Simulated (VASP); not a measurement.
# MoW (R-3m) in VASP: single point with PBE

Aim: the single point of MoW with PBE.

Everything below comes from runs of VASP 6.6.1. Logs are shortened: lines on timing, memory, paths and dates and some standing lists are left out, and cuts for length are marked.

## 1. The cell of the first run

It takes space group R-3m (No. 166, trigonal). The conventional cell has a = 2.993 Å, b = 2.993 Å, c = 12.624 Å, α = 90.00°, β = 90.00°, γ = 120.00°. Within 3.6 Å of Mo (site symmetry -3m) lie 6 W at 2.72 Å and 6 Mo at 2.99 Å. W (site symmetry -3m) has 6 Mo at 2.72 Å and 6 W at 2.99 Å within 3.6 Å.

## 2. Single point, PBE, collinear spin

INCAR

```
PREC = Accurate
ENCUT = 500
EDIFF = 1E-6
ISMEAR = 0
SIGMA = 0.1
LREAL = F
LASPH = T
NELM = 200
ALGO = Normal
ISIF = 2
LWAVE = F
LCHARG = F
ISPIN = 2
MAGMOM = 1 0
LORBIT = 11
LMAXMIX = 4
GGA = PE
NBANDS = 25
GGA_COMPAT = F
```

KPOINTS

```
Automatic mesh
0
Gamma
  6 6 6
```

POSCAR

```
MoW
1.0
    1.4966701137      0.8641028930      4.2078678708
   -1.4966701137      0.8641028930      4.2078678708
    0.0000000000     -1.7282057860      4.2078678708
Mo W
1 1
Direct
    0.0000000000      0.0000000000      0.0000000000
    0.5000000000      0.5000000000      0.5000000000
```

Potentials or basis: VASP PAW PBE potentials, release 64 (Mo_sv, W_sv).

Launch:

```bash
$ cat potpaw_PBE.64/Mo_sv/POTCAR potpaw_PBE.64/W_sv/POTCAR > POTCAR
$ mpirun -np 1 vasp_std > vasp.out
```

OUTCAR:

```text
PREC = Accurate
   ENCUT = 500
   EDIFF = 1E-6
   ISMEAR = 0
   LREAL = F
   LASPH = T
   NELM = 200
   ISIF = 2
   ISPIN = 2
   LORBIT = 11
   GGA = PE

 ion  position               nearest neighbor table
   1  0.000  0.000  0.000-   2 2.72   2 2.72   2 2.72   2 2.72   2 2.72   2 2.72
   2  0.500  0.500  0.500-   1 2.72   1 2.72   1 2.72   1 2.72   1 2.72   1 2.72

  LATTYP: Found a trigonal (rhomboedric) cell.
 ALAT       =     4.5489391353
 COS(alpha) =     0.7834979980

  Lattice vectors:

 A1 = (   1.4966701137,   0.8641028930,   4.2078678708)
 A2 = (  -1.4966701137,   0.8641028930,   4.2078678708)
 A3 = (   0.0000000000,  -1.7282057860,   4.2078678708)

Analysis of symmetry for initial positions (statically):
=====================================================================
 Subroutine PRICEL returns:
 Original cell was already a primitive cell.

 Routine SETGRP: Setting up the symmetry group for a
 trigonal (rhombohedral) supercell.

 Subroutine GETGRP returns: Found 12 space group operations
 (whereof 12 operations were pure point group operations)
 out of a pool of 12 trial point group operations.

The static configuration has the point symmetry D_3d.

Analysis of symmetry for dynamics (positions and initial velocities):
=====================================================================
 Subroutine PRICEL returns:
 Original cell was already a primitive cell.

 Routine SETGRP: Setting up the symmetry group for a
 trigonal (rhombohedral) supercell.

 Subroutine GETGRP returns: Found 12 space group operations
 (whereof 12 operations were pure point group operations)
 out of a pool of 12 trial point group operations.

The dynamic configuration has the point symmetry D_3d.

Analysis of structural, dynamic, and magnetic symmetry:
=====================================================================
 Subroutine PRICEL returns:
 Original cell was already a primitive cell.

 Routine SETGRP: Setting up the symmetry group for a
 trigonal (rhombohedral) supercell.

 Subroutine GETGRP returns: Found 12 space group operations
 (whereof 12 operations were pure point group operations)
 out of a pool of 12 trial point group operations.

The overall configuration has the point symmetry D_3d.

 Subroutine INISYM returns: Found 12 space group operations
 (whereof 12 operations are pure point group operations),
 and found     1 'primitive' translations

----------------------------------------------------------------------------------------

                                     Primitive cell

  volume of cell :      32.6516

  direct lattice vectors                    reciprocal lattice vectors
     1.496670114  0.864102893  4.207867871     0.334074954  0.192878265  0.079216683
    -1.496670114  0.864102893  4.207867871    -0.334074954  0.192878265  0.079216683
     0.000000000 -1.728205786  4.207867871     0.000000000 -0.385756530  0.079216683

  length of vectors
     4.548939135  4.548939135  4.548939135     0.393806276  0.393806276  0.393806276

  position of ions in fractional coordinates (direct lattice)
     0.000000000  0.000000000  0.000000000
     0.500000000  0.500000000  0.500000000

  ion indices of the primitive-cell ions
   primitive index   ion index
                 1           1
                 2           2

----------------------------------------------------------------------------------------

 KPOINTS: Automatic mesh

Automatic generation of k-mesh.
 Grid dimensions read from file:
 generate k-points for:    6    6    6

 Generating k-lattice:

  Cartesian coordinates                     Fractional coordinates (reciprocal lattice)
     0.055679159  0.032146377  0.013202780     0.166666667  0.000000000  0.000000000
    -0.055679159  0.032146377  0.013202780     0.000000000  0.166666667  0.000000000
     0.000000000 -0.064292755  0.013202780     0.000000000  0.000000000  0.166666667

  Length of vectors
     0.065634379  0.065634379  0.065634379

  Shift w.r.t. Gamma in fractional coordinates (k-lattice)
     0.000000000  0.000000000  0.000000000

 Subroutine IBZKPT returns following result:
 ===========================================

 Found     32 irreducible k-points:

 Following reciprocal coordinates:
            Coordinates               Weight
  0.000000  0.000000  0.000000      1.000000
  0.166667  0.000000  0.000000      6.000000
  0.333333 -0.000000 -0.000000      6.000000
  0.500000 -0.000000  0.000000      3.000000
  0.166667  0.166667  0.000000      6.000000
  0.333333  0.166667  0.000000     12.000000
[... 16 lines left out ...]
  0.500000  0.500000  0.166667      6.000000
 -0.333333  0.500000  0.166667     12.000000
 [... further k-points ...]
   k-points           NKPTS =     32   k-points in BZ     NKDIM =     32   number of bands    NBANDS=     25
   number of dos      NEDOS =    301   number of ions     NIONS =      2
   total plane-waves  NPLWV =  46656
   dimension x,y,z NGX =    36 NGY =   36 NGZ =   36
   dimension x,y,z NGXF=    72 NGYF=   72 NGZF=   72
   ions per type =               1   1
   NGX,Y,Z   is equivalent  to a cutoff of  13.16, 13.16, 13.16 a.u.
   NGXF,Y,Z  is equivalent  to a cutoff of  26.31, 26.31, 26.31 a.u.
 SYSTEM =  unknown system
   PREC   = accura    normal or accurate (medium, high low for compatibility)
   ISTART =      0    job   : 0-new  1-cont  2-samecut
   ICHARG =      2    charge: 1-file 2-atom 10-const
   ISPIN  =      2    spin polarized calculation?
   LNONCOLLINEAR =      F non collinear calculations
   LSORBIT =      F    spin-orbit coupling
   LASPH  =      T    aspherical Exc in radial PAW
   ENCUT  =  500.0 eV  36.75 Ry    6.06 a.u.   8.29  8.29  8.29*2*pi/ulx,y,z
   NELM   =    200;   NELMIN=  2; NELMDL= -5     # of ELM steps
   EDIFF  = 0.1E-05   stopping-criterion for ELM
   LREAL  =      F    real-space projection
   EDIFFG = 0.1E-04   stopping-criterion for IOM
   NSW    =      0    number of steps for IOM
   IBRION =     -1    ionic relax: 0-MD 1-quasi-New 2-CG
   NFREE  =      0    steps in history (QN), initial steepest desc. (CG)
   ISIF   =      2    stress and relaxation
   ISYM   =      2    0-nonsym 1-usesym 2-fastsym
   POTIM  = 0.5000    time-step for ionic-motion
   TEBEG  =    0.0;   TEEND  =   0.0 temperature during run
   PSTRESS=    0.0 pullay stress
   NELECT =      28.0000    total number of electrons
   NUPDOWN=      -1.0000    fix difference up-down
   EMIN   =  10.00;   EMAX   =-10.00  energy-range for DOS
   EFERMI =   0.00;   METHOD = LEGACY
   ISMEAR =     0;   SIGMA  =   0.10  broadening in eV -4-tet -1-fermi 0-gaus
   EFERMI_NEDOS =   21; number of points for ismear=-14 and -15
   IALGO  =     38    algorithm
   IMIX   =      4    mixing-type and parameters
     AMIX     =   0.40;   BMIX     =  1.00
     AMIX_MAG =   1.60;   BMIX_MAG =  1.00
  volume/ion in A,a.u.               =      16.33       110.17
  Fermi-wavevector in a.u.,A,eV,Ry     =   1.555342  2.939170 32.913697  2.419088
  Thomas-Fermi vector in A             =   2.659297
   LORBIT       =     11    0 simple, 1 ext, 2 COOP (PROOUT), +10 PAW based schemes
   GGA     = PE    functional components
   LHFCALC =     F    Hartree Fock is set to
   AEXX    =    0.0000 exact exchange contribution
   IVDW    =     0    specifies the selected vdW correction
   LEPSILON=     F    determine dielectric tensor
   LRPA    =     F    only Hartree local field effects (RPA)
 spin polarized calculation
 Gauss-broadening in eV      SIGMA  =   0.10
  energy-cutoff  :      500.00
  volume of cell :       32.65
 maximum number of plane-waves:       850
 NGX is ok and might be reduce to    36
   NGX = 17   NGY = 17   NGZ = 17

 number of electron      28.0000001 magnetization      -0.0005821

 number of electron      28.0000001 magnetization       0.0003519

 Free energy of the ion-electron system (eV)
  ---------------------------------------------------
  ext. energy  EPLUGINS =         0.00000000
  ---------------------------------------------------
  free energy    TOTEN  =       -23.13654773 eV

  energy without entropy =      -23.13133347  energy(sigma->0) =      -23.13394060

 E-fermi :  11.3628     XC(G=0): -13.2801

 val. band max:       11.3374093118   @ k =   0.5000   0.5000   0.3333
 cond. band min:      11.3697026270   @ k =   0.5000   0.5000   0.3333
 fundamental gap:      0.0322933152
 Fermi energy:        11.3627591937

 spin component 1

 k-point     1 :       0.0000    0.0000    0.0000
  band No.  band energies     occupation
      1     -62.6159      1.00000
      2     -49.4884      1.00000
      3     -27.0292      1.00000
      4     -26.5565      1.00000
      5     -26.5565      1.00000
      6     -23.4323      1.00000
[... 17 lines left out ...]
     24      28.1673      0.00000
     25      28.1673      0.00000
[... 621 lines left out ...]
      3     -27.0906      1.00000
      4     -26.8674      1.00000
      5     -26.7657      1.00000
      6     -23.7142      1.00000
[... 17 lines left out ...]
     24      26.2120      0.00000
     25      27.4492      0.00000

 [... further k-points ...]

 spin component 2

 k-point     1 :       0.0000    0.0000    0.0000
  band No.  band energies     occupation
      1     -62.6160      1.00000
      2     -49.4880      1.00000
      3     -27.0294      1.00000
      4     -26.5566      1.00000
      5     -26.5566      1.00000
      6     -23.4321      1.00000
[... 17 lines left out ...]
     24      28.1676      0.00000
     25      28.1676      0.00000
[... 621 lines left out ...]
      3     -27.0907      1.00000
      4     -26.8676      1.00000
      5     -26.7658      1.00000
      6     -23.7138      1.00000
[... 17 lines left out ...]
     24      26.2121      0.00000
     25      27.4494      0.00000

 [... further k-points ...]

------------------------ aborting loop because EDIFF is reached ----------------------------------------

  FORCE on cell =-STRESS in cart. coord.  units (eV):
  Direction    XX          YY          ZZ          XY          YZ          ZX
  --------------------------------------------------------------------------------------
  -------------------------------------------------------------------------------------
  Total        0.0623797      0.0623797      0.1276921      0.0000000      0.0000000      0.0000000
  in kB        3.0608993      3.0608993      6.2657010      0.0000000      0.0000000      0.0000000
  external PRESSURE =       4.1291665 kB  Pullay stress =       0.0000000 kB

 VOLUME and BASIS-vectors are now :
 -----------------------------------------------------------------------------
  energy-cutoff  :      500.00
  volume of cell :       32.65
      direct lattice vectors                 reciprocal lattice vectors
     1.496670114  0.864102893  4.207867871     0.334074954  0.192878265  0.079216683
    -1.496670114  0.864102893  4.207867871    -0.334074954  0.192878265  0.079216683
     0.000000000 -1.728205786  4.207867871     0.000000000 -0.385756530  0.079216683

 POSITION                                       TOTAL-FORCE (eV/Angst)
 -----------------------------------------------------------------------------------
      0.00000      0.00000      0.00000        -0.000000      0.000000      0.000000
      0.00000      0.00000      6.31180         0.000000     -0.000000      0.000000
 -----------------------------------------------------------------------------------
    total drift:                                0.000000     -0.000000      0.000000

  FREE ENERGIE OF THE ION-ELECTRON SYSTEM (eV)
  ---------------------------------------------------
  free  energy   TOTEN  =       -23.1365477282 eV

  energy  without entropy=      -23.1313334681  energy(sigma->0) =      -23.13394060

 total charge

# of ion       s       p       d       tot
------------------------------------------
    1        2.375   6.190   3.967  12.532
    2        2.419   6.286   3.330  12.034
--------------------------------------------------
tot          4.794  12.475   7.297  24.566

 magnetization (x)

# of ion       s       p       d       tot
------------------------------------------
    1        0.000   0.000   0.000   0.000
    2       -0.000   0.000  -0.000  -0.000
--------------------------------------------------
tot          0.000   0.000  -0.000  -0.000
```

Wall time 83 s (1 thread of Intel Xeon (Emerald Rapids), shared host); peak memory 0.26 GiB.

What came out:

* Free energy: -23.1365 eV
* Pressure: 0.4 GPa
* Band gap on the k mesh: zero (filled and empty bands overlap)
* Net moment: 0.00 μB per cell
* Valence electrons inside the program's atomic spheres: Mo 12.53; W 12.03

Levels at points of the mesh, in eV from the Fermi level:
Spin up:
```csv
k point,band 10,band 11,band 12,band 13,band 14,band 15,band 16,band 17,band 18,band 19
"(0.00, 0.00, 0.00)",-5.26,-2.03,-2.03,-1.79,-1.79,0.82,2.24,2.24,2.44,4.92
"(0.50, 0.00, 0.00)",-3.79,-2.70,-2.56,-1.13,-1.04,0.17,0.59,2.93,3.89,5.64
"(0.50, 0.50, 0.00)",-5.20,-4.67,-2.22,0.29,0.47,2.81,3.29,3.85,4.04,4.62
"(0.50, 0.50, 0.50)",-4.98,-1.01,-0.95,-0.76,-0.76,-0.59,-0.59,1.01,1.01,1.58
```
Spin down:
| k point | band 12 | band 13 | band 14 | band 15 | band 16 | band 17 |
| --- | --- | --- | --- | --- | --- | --- |
| (0.00, 0.00, 0.00) | -2.03 | -1.79 | -1.79 | 0.82 | 2.24 | 2.24 |
| (0.50, 0.00, 0.00) | -2.56 | -1.13 | -1.04 | 0.17 | 0.59 | 2.93 |
| (0.50, 0.50, 0.00) | -2.22 | 0.29 | 0.47 | 2.81 | 3.29 | 3.85 |
| (0.50, 0.50, 0.50) | -0.95 | -0.76 | -0.76 | -0.59 | -0.59 | 1.01 |

Caveat: the k points lie up to 0.41 Å⁻¹ apart, too coarse for converged energies and pressures of a metal; spin-orbit coupling is left out, which moves the levels of the heavy elements.

The gap in the log of VASP goes by the Fermi energy; the results here count the filled bands.